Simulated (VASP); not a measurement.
Method: modified Becke-Johnson potential (mBJ), VASP's PBE PAW potentials (set 64) (plane waves; VASP).

A VASP calculation is set up with these files.

### KPOINTS
```
kpoints
0
G
 4 5 5
0 0 0
```

POSCAR:
```
Sn
6.4352940
  0.9999999884   0.0000000000   0.0000000000
  0.0000000000   0.7326316762   0.0000000000
  0.0000000000   0.0000000000   0.7217018774
Sn
4
Cart
  0.9986171007   0.0000000000   0.0000000000
  0.2513828849   0.0000000000   0.3608509387
  0.4986171064   0.3663158381   0.3608509387
  0.7513828791   0.3663158381   0.0000000000
```

### INCAR
```
ALGO=Normal
EDIFF=1E-6
ENCUT=400
ISIF=0
ISMEAR=0
LASPH=T
LCHARG=F
LMAXMIX=4
LMIXTAU=T
LORBIT=11
LREAL=F
LWAVE=F
METAGGA=MBJ
NELM=200
PREC=Accurate
SIGMA=0.05
SYSTEM=Sn
```

**KPOINTS_OPT**
```
k-points along high-symmetry lines
15
Line-mode
Reciprocal
  0.000000   0.000000   0.000000 ! GAMMA
  0.500000   0.500000   0.000000 ! S

  0.000000   0.000000   0.000000 ! GAMMA
  0.000000   0.000000   0.500000 ! Z

  0.000000   0.000000   0.000000 ! GAMMA
  0.500000   0.000000   0.000000 ! X

  0.000000   0.000000   0.000000 ! GAMMA
  0.000000   0.500000   0.000000 ! Y

  0.000000   0.000000   0.000000 ! GAMMA
  0.500000   0.000000   0.500000 ! U

  0.000000   0.000000   0.000000 ! GAMMA
  0.000000   0.500000   0.500000 ! T

  0.500000   0.500000   0.000000 ! S
  0.500000   0.500000   0.500000 ! R

  0.000000   0.000000   0.500000 ! Z
  0.500000   0.500000   0.500000 ! R
```

POTCAR, in this order: Sn_d (PBE.64 set). Program: vasp_std. Read from the step before: WAVECAR.

Output of the run:

### OUTCAR
```
 ion  position               nearest neighbor table
   1  0.999  0.000  0.000-   2 2.84   2 2.84   4 2.84   4 2.84
   2  0.251  0.000  0.500-   1 2.84   1 2.84   3 2.84   3 2.84
   3  0.499  0.500  0.500-   4 2.84   4 2.84   2 2.84   2 2.84
   4  0.751  0.500  0.000-   3 2.84   3 2.84   1 2.84   1 2.84
  LATTYP: Found a simple orthorhombic cell.
 ALAT       =     4.6443637617
 B/A-ratio  =     1.0151444787
 C/A-ratio  =     1.3856136719
 Subroutine PRICEL returns following result:
  LATTYP: Found a body centered orthorhombic cell.
 ALAT       =     4.6443637617
 B/A-ratio  =     1.0151444787
 C/A-ratio  =     1.3856136719
 Subroutine GETGRP returns: Found  8 space group operations
The static configuration has the point symmetry C_2v.
 The point group associated with its full space group is D_2h.
The dynamic configuration has the point symmetry C_2v.
 Subroutine INISYM returns: Found  8 space group operations
 Subroutine IBZKPT returns following result:
 Found     27 irreducible k-points:

 Following reciprocal coordinates:
            Coordinates               Weight
  0.000000  0.000000  0.000000      1.000000
  0.250000  0.000000  0.000000      2.000000
  0.500000  0.000000  0.000000      1.000000
  0.000000  0.200000  0.000000      2.000000
  0.250000  0.200000  0.000000      4.000000
  0.500000  0.200000  0.000000      2.000000
  0.000000  0.400000  0.000000      2.000000
  0.250000  0.400000  0.000000      4.000000
  0.500000  0.400000  0.000000      2.000000
  0.000000  0.000000  0.200000      2.000000
  0.250000  0.000000  0.200000      4.000000
  0.500000  0.000000  0.200000      2.000000
  0.000000  0.200000  0.200000      4.000000
  0.250000  0.200000  0.200000      8.000000
  0.500000  0.200000  0.200000      4.000000
  0.000000  0.400000  0.200000      4.000000
...
```

File OSZICAR:
```
       N       E                     dE             d eps       ncg     rms          rms(c)
DAV:   1     0.117539230320E+04    0.11754E+04   -0.25743E+00  2402   0.142E+01    0.134E+00
DAV:   2     0.117520807639E+04   -0.18423E+00   -0.15091E+00  1784   0.847E+00    0.191E+00
DAV:   3     0.117526635038E+04    0.58274E-01   -0.10051E-01  2909   0.156E+00    0.194E+00
DAV:   4     0.117501779185E+04   -0.24856E+00   -0.63223E-02  2033   0.215E+00    0.237E+00
DAV:   5     0.117609902554E+04    0.10812E+01   -0.14867E-01  2219   0.412E+00    0.545E-01
DAV:   6     0.117647259833E+04    0.37357E+00   -0.95310E-02  1824   0.272E+00    0.399E-01
DAV:   7     0.117653365250E+04    0.61054E-01   -0.11857E-02  2239   0.593E-01    0.538E-01
DAV:   8     0.117658228256E+04    0.48630E-01   -0.21768E-03  2149   0.394E-01    0.568E-01
DAV:   9     0.117652262411E+04   -0.59658E-01   -0.97585E-03  2198   0.101E+00    0.307E-01
DAV:  10     0.117659817090E+04    0.75547E-01   -0.24300E-03  1889   0.325E-01    0.325E-01
DAV:  11     0.117659756330E+04   -0.60761E-03   -0.56902E-04  2543   0.202E-01    0.303E-01
DAV:  12     0.117658125247E+04   -0.16311E-01   -0.83741E-05  2410   0.953E-02    0.277E-01
DAV:  13     0.117650809670E+04   -0.73156E-01   -0.18546E-03  2471   0.501E-01    0.139E-01
DAV:  14     0.117639175345E+04   -0.11634E+00   -0.40784E-03  2445   0.764E-01    0.174E-01
DAV:  15     0.117631570430E+04   -0.76049E-01   -0.11210E-03  2454   0.395E-01    0.297E-01
DAV:  16     0.117635799040E+04    0.42286E-01   -0.31063E-04  2464   0.224E-01    0.228E-01
DAV:  17     0.117647687987E+04    0.11889E+00   -0.11523E-03  2495   0.415E-01    0.643E-02
DAV:  18     0.117653678436E+04    0.59904E-01   -0.19547E-04  1800   0.835E-02    0.422E-02
DAV:  19     0.117652967603E+04   -0.71083E-02   -0.26810E-04  2485   0.200E-01    0.214E-02
DAV:  20     0.117653164634E+04    0.19703E-02   -0.45120E-05  2085   0.629E-02    0.183E-02
DAV:  21     0.117652686487E+04   -0.47815E-02   -0.23999E-05  1930   0.353E-02    0.113E-02
DAV:  22     0.117652167452E+04   -0.51904E-02   -0.11768E-05  2030   0.227E-02    0.956E-03
DAV:  23     0.117652100474E+04   -0.66978E-03   -0.11009E-05  1415   0.170E-02    0.627E-03
DAV:  24     0.117652317510E+04    0.21704E-02   -0.23552E-06  1560   0.155E-02    0.217E-03
DAV:  25     0.117652393762E+04    0.76251E-03   -0.30176E-07   941   0.463E-03    0.663E-04
DAV:  26     0.117652433953E+04    0.40191E-03   -0.18957E-07   929   0.336E-03    0.229E-04
DAV:  27     0.117652409465E+04   -0.24487E-03   -0.74367E-08   919   0.210E-03    0.199E-04
DAV:  28     0.117652409155E+04   -0.31073E-05   -0.51729E-08   903   0.178E-03    0.152E-04
DAV:  29     0.117652408533E+04   -0.62188E-05   -0.22950E-08   903   0.988E-04    0.768E-05
DAV:  30     0.117652410766E+04    0.22332E-04   -0.13587E-08   903   0.928E-04    0.127E-04
DAV:  31     0.117652410227E+04   -0.53876E-05   -0.64737E-09   903   0.643E-04    0.520E-05
DAV:  32     0.117652411707E+04    0.14794E-04   -0.31130E-09   903   0.338E-04    0.749E-05
DAV:  33     0.117652410203E+04   -0.15038E-04   -0.19336E-09   901   0.396E-04    0.427E-05
DAV:  34     0.117652411208E+04    0.10049E-04   -0.11044E-09   900   0.228E-04    0.720E-05
DAV:  35     0.117652409144E+04   -0.20642E-04   -0.62077E-10   900   0.256E-04    0.286E-05
DAV:  36     0.117652407607E+04   -0.15370E-04   -0.33437E-10   900   0.179E-04    0.915E-06
DAV:  37     0.117652407847E+04    0.24017E-05   -0.17852E-10   900   0.110E-04    0.877E-06
DAV:  38     0.117652407725E+04   -0.12236E-05   -0.98604E-11   899   0.647E-05    0.721E-06
DAV:  39     0.117652407797E+04    0.72034E-06   -0.62596E-11   897   0.501E-05
   1 F= 0.11765241E+04 E0= 0.11765241E+04  d E =-.103238E-03
       N       E                     dE             ncg
       N       E                     dE             ncg
       N       E                     dE             ncg
       N       E                     dE             ncg
       N       E                     dE             ncg
```

File OUTCAR:
```
------------------------ aborting loop because EDIFF is reached ----------------------------------------
  volume of cell :      140.91
      direct lattice vectors                 reciprocal lattice vectors
     6.435293926  0.000000000  0.000000000     0.155393058  0.000000000  0.000000000
     0.000000000  4.714700230  0.000000000     0.000000000  0.212102562  0.000000000
     0.000000000  0.000000000  4.644363762     0.000000000  0.000000000  0.215314745
 POSITION                                       TOTAL-FORCE (eV/Angst)
 -----------------------------------------------------------------------------------
      6.42639      0.00000      0.00000         0.076149      0.000000      0.000000
      1.61772      0.00000      2.32218        -0.076149      0.000000      0.000000
      3.20875      2.35735      2.32218         0.076149      0.000000      0.000000
      4.83537      2.35735      0.00000        -0.076149     -0.000000      0.000000
 -----------------------------------------------------------------------------------
    total drift:                                0.000000      0.000000      0.000000
  FREE ENERGIE OF THE ION-ELECTRON SYSTEM (eV)
  ---------------------------------------------------
  free  energy   TOTEN  =      1176.5240779656 eV

  energy  without entropy=     1176.5241812037  energy(sigma->0) =     1176.52412958

     CMBJ =    1.0000

     CMBJA=   -0.0120

     CMBJB=    1.0230

     CMBJE=    0.5000

    CMBJ =    1.1954

 total charge

# of ion       s       p       d       tot
------------------------------------------
    1        1.032   1.221   9.965  12.219
    2        1.032   1.221   9.965  12.219
    3        1.032   1.221   9.965  12.219
    4        1.032   1.221   9.965  12.219
--------------------------------------------------
tot          4.129   4.886  39.860  48.875
```
(Selected blocks of OUTCAR.)

File OUTCAR:
```
 val. band max:        5.3459793033   @ k =   0.0000   0.0000   0.0000

 cond. band min:       5.4763002131   @ k =   0.0000   0.0000   0.0000


 Fermi energy:         5.4111397718

 k-point     1 :       0.0000    0.0000    0.0000
  band No.  band energies     occupation
      1     -16.8469      2.00000
      2     -16.8359      2.00000
      3     -16.8063      2.00000
      4     -16.8033      2.00000
      5     -16.7904      2.00000
      6     -16.7186      2.00000
      7     -16.7111      2.00000
      8     -16.7036      2.00000
      9     -16.7004      2.00000
     10     -16.5677      2.00000
     11     -16.5675      2.00000
     12     -16.5299      2.00000
     13     -16.5178      2.00000
     14     -16.4809      2.00000
     15     -16.4665      2.00000
     16     -16.4531      2.00000
     17     -16.4483      2.00000
     18     -16.4277      2.00000
     19     -16.4145      2.00000
     20     -16.4059      2.00000
     21      -4.9936      2.00000
     22      -1.9564      2.00000
     23      -1.9127      2.00000
     24       2.8077      2.00000
     25       2.9471      2.00000
     26       4.8510      2.00000
     27       5.2234      2.00000
     28       5.3460      1.93467
     29       5.4763      0.06533
     30       6.3014      0.00000
     31       6.5012      0.00000
     32       7.5227      0.00000
     33       7.5776      0.00000

 k-point     2 :       0.2500    0.0000    0.0000
  band No.  band energies     occupation
      1     -16.8415      2.00000
      2     -16.8301      2.00000
      3     -16.8129      2.00000
      4     -16.8021      2.00000
      5     -16.7981      2.00000
      6     -16.7556      2.00000
      7     -16.7001      2.00000
      8     -16.6984      2.00000
      9     -16.6346      2.00000
     10     -16.6221      2.00000
     11     -16.5871      2.00000
     12     -16.5136      2.00000
     13     -16.4976      2.00000
     14     -16.4703      2.00000
     15     -16.4702      2.00000
...
```

mBJ is a potential without an energy functional, so only the levels count. Unless said otherwise, spin-orbit coupling is left out, though it shifts the bands of the heavy elements here.

The band edges printed above are those of the 4×5×5 mesh alone and overstate the gap. Along the KPOINTS_OPT lines the valence band reaches 5.437 eV just off Γ towards Z and the conduction band falls to 5.460 eV just off Γ towards Y, so the gap is at most about 0.02 eV.

The compound is Sn in the diamond structure, grey tin, stable below 13 °C. This cell is a film held at an in-plane strain of +2 % and +0 %.
